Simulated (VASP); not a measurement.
Here is a VASP 6.6.1 calculation.

File INCAR:

```
SYSTEM = Si4Ru16O11
PREC = Accurate
ENCUT = 400
EDIFF = 1E-6
ISMEAR = 0
SIGMA = 0.1
LREAL = .FALSE.
LASPH = .TRUE.
NELM = 100
ALGO = Fast
ISIF = 2
LWAVE = .FALSE.
LCHARG = .FALSE.
LDIPOL = .TRUE.
IDIPOL = 3
DIPOL = 0.5 0.5 0.286
GGA = PE
ICORELEVEL = 1
```

The input KPOINTS:

```
Automatic mesh
0
G
  3 3 1
  0 0 0
```

The input POSCAR:

```
Si4Ru16O11
1.0
    5.4200000000      0.0000000000      0.0000000000
   -2.7100000000      4.6938576900      0.0000000000
    0.0000000000      0.0000000000     28.5660000000
Ru Si O
16 4 11
Direct
    0.0000000000      0.0000000000      0.2587001300
    0.9943410200      0.4971705100      0.2581812800
    0.5028294900      0.0056589800      0.2581812800
    0.5028294900      0.4971705100      0.2581812800
    0.1676449700      0.3352899300      0.1819898500
    0.1676449700      0.8323550300      0.1819898500
    0.6666666700      0.3333333300      0.1837601600
    0.6647100700      0.8323550300      0.1819898500
    0.0000000000      0.0000000000      0.1088670400
    0.0003534300      0.5001767100      0.1061887500
    0.4998232900      0.9996465700      0.1061887500
    0.4998232900      0.5001767100      0.1061887500
    0.1655811500      0.3311623000      0.0350066500
    0.1655811500      0.8344188500      0.0350066500
    0.6666666700      0.3333333300      0.0354484200
    0.6688377000      0.8344188500      0.0350066500
    0.3333333300      0.6666666700      0.5267341400
    0.3333333300      0.6666666700      0.4131388300
    0.6666666700      0.3333333300      0.5268700500
    0.6666666700      0.3333333300      0.4134133700
    0.1671448600      0.3342897200      0.3010143200
    0.1671448600      0.8328551400      0.3010143200
    0.6657102800      0.8328551400      0.3010143200
    0.3333333300      0.6666666700      0.4699462700
    0.6666666700      0.3333333300      0.4701280000
    0.4999466900      0.9998933800      0.5449192100
    0.5002152300      0.0004304600      0.3952433000
    0.0001066200      0.5000533100      0.5449192100
    0.9995695400      0.4997847700      0.3952433000
    0.4999466900      0.5000533100      0.5449192100
    0.5002152300      0.4997847700      0.3952433000
```

Potentials or basis: VASP PAW PBE potentials, release 64 (Ru_pv, Si, O).

Run with:

```console
$ cat potpaw_PBE.64/Ru_pv/POTCAR potpaw_PBE.64/Si/POTCAR potpaw_PBE.64/O/POTCAR > POTCAR
$ mpirun -np 1 vasp_std > vasp.out
```

**Question.** Estimate the largest force.

**Answer.** 0.386 eV/Å.

**Question.** What does it give for the band gap on the k mesh?

**Answer.** None (metal or under the smearing width).

Forces on the atoms (eV/Å):
```
Ru   0.000  0.000  0.116
Ru  -0.007 -0.004 -0.034
Ru   0.000  0.008 -0.034
Ru   0.007 -0.004 -0.034
Ru   0.000  0.115 -0.131
Ru   0.100 -0.058 -0.131
Ru   0.000  0.000 -0.136
Ru  -0.100 -0.058 -0.131
Ru   0.000  0.000 -0.138
Ru  -0.037 -0.021  0.384
Ru   0.000  0.042  0.384
Ru   0.037 -0.021  0.384
Ru   0.000  0.027 -0.124
Ru   0.023 -0.013 -0.124
Ru   0.000  0.000 -0.365
Ru  -0.023 -0.013 -0.124
Si   0.000  0.000  0.116
Si   0.000  0.000 -0.037
Si   0.000  0.000  0.129
Si   0.000  0.000 -0.010
O    0.000  0.039 -0.043
O    0.034 -0.019 -0.043
O   -0.034 -0.019 -0.043
O    0.000  0.000  0.015
O    0.000  0.000  0.001
O    0.000  0.001  0.004
O    0.000  0.000  0.047
O   -0.001  0.000  0.004
O    0.000  0.000  0.047
O    0.001  0.000  0.004
O    0.000  0.000  0.047
```

Caveat: the k mesh is coarse (spacing up to 0.45 Å⁻¹), so the values aren't converged.

The VASP run behind this (31 atoms in its input) took 18 min (wall time) on one MPI rank of Intel Xeon Platinum 8488C (Sapphire Rapids). The host was shared, so the time is rough.
